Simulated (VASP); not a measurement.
# KH in VASP: one cell, several levels of theory

The task here is to estimate one member of a computed series from the others.

Program: VASP 6.6.1. PAW datasets, plane waves. No spin polarisation and no zero-point or thermal motion; the cell was built from a prototype and may be hypothetical.

## The cell

The cell comes from an earlier relaxation with r2SCAN in another program.

Space group P6_3/mmc (No. 194), hexagonal; conventional cell a = 4.737 Å, c = 5.624 Å, 27.32 Å³ an atom. Near K stand 5 H at 2.74–2.81 Å; near H stand 5 K at 2.74–2.81 Å.

Coordinates:

```cif
data_structure
_symmetry_space_group_name_H-M 'P6_3/mmc'
_symmetry_Int_Tables_number 194
_cell_length_a 4.7372
_cell_length_b 4.7372
_cell_length_c 5.6236
_cell_angle_alpha 90.000
_cell_angle_beta 90.000
_cell_angle_gamma 120.000
_cell_volume 109.29
loop_
_atom_site_label
_atom_site_type_symbol
_atom_site_symmetry_multiplicity
_atom_site_Wyckoff_symbol
_atom_site_fract_x
_atom_site_fract_y
_atom_site_fract_z
_atom_site_occupancy
K1 K 2 d 0.33333 0.66667 0.75000 1
H1 H 2 c 0.33333 0.66667 0.25000 1
```

The first run:

File INCAR:

```
ENCUT = 520.000000
SIGMA = 0.020000
EDIFF = 1.00e-07
GGA = PE
PREC = Accurate
IBRION = -1
ISIF = 2
ISMEAR = -1
NBANDS = 18
NELM = 120
NSW = 0
LASPH = .TRUE.
LCHARG = .TRUE.
LELF = .TRUE.
LWAVE = .FALSE.
LREAL = .FALSE.
```

File KPOINTS:

```
KPOINTS created by Atomic Simulation Environment
0
Gamma
6 6 4
0 0 0
```

File KPOINTS_OPT:

```
special points
7
Reciprocal
0.0000000000 0.0000000000 0.0000000000 1
0.5000000000 0.0000000000 0.0000000000 1
0.3333333333 0.3333333333 0.0000000000 1
0.0000000000 0.0000000000 0.5000000000 1
0.5000000000 0.0000000000 0.5000000000 1
0.3333333333 0.3333333333 0.5000000000 1
0.5000000000 0.0000000000 0.3000000000 1
```

File POSCAR:

```
K  H
 1.0000000000000000
     4.7372069432983244    0.0000000000287986    0.0000000000000000
    -2.3686034716741027    4.1025415558659786   -0.0000000000000000
    -0.0000000000000000   -0.0000000000000000    5.6235538971238617
 K   H
   2   2
Cartesian
 -0.0000000000166268  2.7350277039202520 -0.3514862707308585
  2.3686034716408488  1.3675138519745254  2.4602906778310722
 -0.0000000000166268  2.7350277039202520  2.4603189821523066
  2.3686034716408488  1.3675138519745254  5.2720959307142365
```

The run uses the recommended PBE PAW datasets (20 valence electrons a neutral cell).

Command:

```sh
mpirun -np 1 vasp_std
```

Steps of the session up to this table: PBE at this geometry; r2SCAN; LDA at this geometry; Single point with PBEsol.

One of the session's tables, all rows but one given; the rest of the session is left out.

| level | gap (eV) | pressure (GPa) |
| --- | --- | --- |
| PBE | 3.49 | 0.12 |
| r2SCAN | ? | ? |
| LDA | 3.14 | -1.16 |
| PBEsol | 3.34 | -0.36 |

Estimate the missing values for r2SCAN.

The run gave: gap (eV): 3.72; pressure (GPa): -0.03. In the column «gap (eV)» it is the highest.

The pressure is highest with PBE (0.1 GPa) and lowest with LDA (-1.2 GPa), which orders the cells that they would relax to.

Wall time of the runs with 4 atoms in the input: LDA single point, 29 s; PBEsol single point, 35 s; PBE single point, 41 s; r2SCAN single point, 1.7 min. They ran on one MPI rank of Intel Xeon Platinum 8488C. The times give a sense of scale, and aren't a controlled comparison. The hosts were shared, so the times are rough.
